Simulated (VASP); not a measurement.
All values below come from r2SCAN meta-GGA, VASP's PBE PAW potentials (set 64) (plane waves; VASP).

VASP ran on this input.

### KPOINTS
```
Automatic mesh
0
Gamma
  6 6 3
```

POSCAR:
```
CdI2
7.0640960
  0.3033404897  -0.5254011823   0.0000000000
  0.3033404897   0.5254011823   0.0000000000
  0.0000000000   0.0000000000   0.9999999987
Cd I
1 2
Cartesian
  0.0000000000   0.0000000000   0.0000000000
  0.3033404897   0.1751340777   0.2429365683
  0.3033404897  -0.1751340777   0.7570634304
```

**INCAR**
```
SYSTEM  =  CdI2
PREC  =  Accurate; ENCUT  =  530; LREAL  =  .FALSE.
LASPH  =  .TRUE.
EDIFF  =  1E-7; NELM  =  100; ALGO  =  Normal
LMAXMIX  =  4; LMIXTAU  =  .TRUE.
ISMEAR  =  0; SIGMA  =  0.05
METAGGA  =  R2SCAN
IBRION  =  6; NSW  =  1; ISIF  =  3
POTIM  =  0.015; NFREE  =  2
LWAVE  =  .FALSE.; LCHARG  =  .FALSE.
```

POTCAR, in this order: Cd I (PBE.64 set). Program: vasp_std.

The resulting files:

OSZICAR:
```
       N       E                     dE             d eps       ncg     rms          rms(c)
DAV:   1     0.963605358258E+02    0.96361E+02   -0.11902E+04   578   0.135E+03
DAV:   2    -0.680515690110E+02   -0.16441E+03   -0.16181E+03   715   0.287E+02
DAV:   3    -0.772696705314E+02   -0.92181E+01   -0.91974E+01   704   0.697E+01
DAV:   4    -0.773910604576E+02   -0.12139E+00   -0.12134E+00   833   0.701E+00
DAV:   5    -0.773920414824E+02   -0.98102E-03   -0.98102E-03   728   0.557E-01    0.600E+00
DAV:   6    -0.738108602622E+02    0.35812E+01   -0.31988E+00   661   0.234E+01    0.741E+00
DAV:   7    -0.728505836706E+02    0.96028E+00   -0.22857E-01   655   0.586E+00    0.586E+00
DAV:   8    -0.719983897161E+02    0.85219E+00   -0.35895E-01   582   0.594E+00    0.121E+00
DAV:   9    -0.711649840373E+02    0.83341E+00   -0.41595E-01   582   0.563E+00    0.911E-01
DAV:  10    -0.711989086465E+02   -0.33925E-01   -0.16768E-02   607   0.932E-01    0.890E-01
DAV:  11    -0.713426907400E+02   -0.14378E+00   -0.54867E-02   582   0.200E+00    0.370E-01
DAV:  12    -0.711186794686E+02    0.22401E+00   -0.30066E-01   659   0.482E+00    0.821E-01
DAV:  13    -0.713104398817E+02   -0.19176E+00   -0.63913E-02   600   0.239E+00    0.483E-01
DAV:  14    -0.713548453841E+02   -0.44406E-01   -0.15391E-02   653   0.110E+00    0.298E-01
DAV:  15    -0.713693518190E+02   -0.14506E-01   -0.14384E-02   697   0.104E+00    0.102E-01
DAV:  16    -0.713691912184E+02    0.16060E-03   -0.11436E-03   733   0.215E-01    0.619E-02
DAV:  17    -0.713697707276E+02   -0.57951E-03   -0.27229E-04   617   0.150E-01    0.491E-02
DAV:  18    -0.713699361905E+02   -0.16546E-03   -0.15355E-04   644   0.131E-01    0.184E-02
DAV:  19    -0.713699374263E+02   -0.12357E-05   -0.46544E-05   594   0.657E-02    0.283E-02
DAV:  20    -0.713699591594E+02   -0.21733E-04   -0.11180E-05   608   0.364E-02    0.279E-02
DAV:  21    -0.713699589727E+02    0.18672E-06   -0.15170E-06   621   0.130E-02    0.177E-02
DAV:  22    -0.713699593590E+02   -0.38631E-06   -0.54468E-07   724   0.517E-03    0.120E-02
DAV:  23    -0.713699589770E+02    0.38193E-06   -0.16247E-07   458   0.300E-03    0.105E-02
DAV:  24    -0.713699601012E+02   -0.11241E-05   -0.34249E-06   582   0.142E-02    0.308E-03
DAV:  25    -0.713699602746E+02   -0.17340E-06   -0.56728E-07   679   0.718E-03    0.255E-03
DAV:  26    -0.713699603191E+02   -0.44502E-07   -0.17085E-07   467   0.368E-03
   1 F= -.71369960E+02 E0= -.71369960E+02  d E =-.247277E-14
 Found     4 degrees of freedom:
 Adding 6 more for cell shape distortion
```

OUTCAR:
```
------------------------ aborting loop because EDIFF is reached ----------------------------------------
  FORCE on cell =-STRESS in cart. coord.  units (eV):
  Direction    XX          YY          ZZ          XY          YZ          ZX
  --------------------------------------------------------------------------------------
  Total        0.1300444      0.1300444      0.1766439      0.0000000      0.0000000      0.0000000
  in kB        1.8543045      1.8543048      2.5187667      0.0000000      0.0000000      0.0000000
  external PRESSURE =       2.0757920 kB  Pullay stress =       0.0000000 kB
  volume of cell :      112.36
      direct lattice vectors                 reciprocal lattice vectors
     2.142826340 -3.711484390  0.000000000     0.233336687 -0.134716989  0.000000000
     2.142826340  3.711484390  0.000000000     0.233336687  0.134716989  0.000000000
     0.000000000  0.000000000  7.064095991     0.000000000  0.000000000  0.141560930
 POSITION                                       TOTAL-FORCE (eV/Angst)
 -----------------------------------------------------------------------------------
      0.00000      0.00000      0.00000         0.000000     -0.000000      0.000000
      2.14283      1.23716      1.71613        -0.000000      0.000000     -0.001568
      2.14283     -1.23716      5.34797         0.000000     -0.000000      0.001568
 -----------------------------------------------------------------------------------
    total drift:                                0.000000     -0.000000      0.000000
  FREE ENERGIE OF THE ION-ELECTRON SYSTEM (eV)
  ---------------------------------------------------
  free  energy   TOTEN  =       -71.3699603191 eV

  energy  without entropy=      -71.3699603191  energy(sigma->0) =      -71.36996032
```
(Selected blocks of OUTCAR.)

**stdout**
```
...
DAV:  11    -0.713426907400E+02   -0.14378E+00   -0.54867E-02   582   0.200E+00    0.370E-01
DAV:  12    -0.711186794686E+02    0.22401E+00   -0.30066E-01   659   0.482E+00    0.821E-01
DAV:  13    -0.713104398817E+02   -0.19176E+00   -0.63913E-02   600   0.239E+00    0.483E-01
DAV:  14    -0.713548453841E+02   -0.44406E-01   -0.15391E-02   653   0.110E+00    0.298E-01
DAV:  15    -0.713693518190E+02   -0.14506E-01   -0.14384E-02   697   0.104E+00    0.102E-01
DAV:  16    -0.713691912184E+02    0.16060E-03   -0.11436E-03   733   0.215E-01    0.619E-02
DAV:  17    -0.713697707276E+02   -0.57951E-03   -0.27229E-04   617   0.150E-01    0.491E-02
DAV:  18    -0.713699361905E+02   -0.16546E-03   -0.15355E-04   644   0.131E-01    0.184E-02
DAV:  19    -0.713699374263E+02   -0.12357E-05   -0.46544E-05   594   0.657E-02    0.283E-02
DAV:  20    -0.713699591594E+02   -0.21733E-04   -0.11180E-05   608   0.364E-02    0.279E-02
DAV:  21    -0.713699589727E+02    0.18672E-06   -0.15170E-06   621   0.130E-02    0.177E-02
DAV:  22    -0.713699593590E+02   -0.38631E-06   -0.54468E-07   724   0.517E-03    0.120E-02
DAV:  23    -0.713699589770E+02    0.38193E-06   -0.16247E-07   458   0.300E-03    0.105E-02
DAV:  24    -0.713699601012E+02   -0.11241E-05   -0.34249E-06   582   0.142E-02    0.308E-03
DAV:  25    -0.713699602746E+02   -0.17340E-06   -0.56728E-07   679   0.718E-03    0.255E-03
DAV:  26    -0.713699603191E+02   -0.44502E-07   -0.17085E-07   467   0.368E-03
   1 F= -.71369960E+02 E0= -.71369960E+02  d E =-.247277E-14
 Found     4 degrees of freedom:
 Adding 6 more for cell shape distortion
 Finite differences POTIM= 0.01500 DOF=  10

 -----------------------------------------------------------------------------
|                                                                             |
|     EEEEEEE  RRRRRR   RRRRRR   OOOOOOO  RRRRRR      ###     ###     ###     |
|     E        R     R  R     R  O     O  R     R     ###     ###     ###     |
|     E        R     R  R     R  O     O  R     R     ###     ###     ###     |
|     EEEEE    RRRRRR   RRRRRR   O     O  RRRRRR       #       #       #      |
|     E        R   R    R   R    O     O  R   R                               |
|     E        R    R   R    R   O     O  R    R      ###     ###     ###     |
|     EEEEEEE  R     R  R     R  OOOOOOO  R     R     ###     ###     ###     |
|                                                                             |
|     RE_READ_KPOINTS: the new IBZ does not contain all k-points of the       |
|     original IBZ.                                                           |
|                                                                             |
|     ... try setting KBLOWUP=.FALSE.                                         |
|     ... as a last resort: switch off symmetry                               |
|                                                                             |
|       ---->  I REFUSE TO CONTINUE WITH THIS SICK JOB ... BYE!!! <----       |
|                                                                             |
 -----------------------------------------------------------------------------
```

VASP stops with an error: RE_READ_KPOINTS: the new IBZ does not contain all k-points of the original IBZ. ... try setting KBLOWUP=.FALSE. ... as a last resort: switch off symmetry ----> I REFUSE TO CONTINUE WITH THIS SICK JOB ... BYE!!! <----

The compound is CdI2 in the 1T layered structure. It was relaxed first, which changed the volume by +5 %.
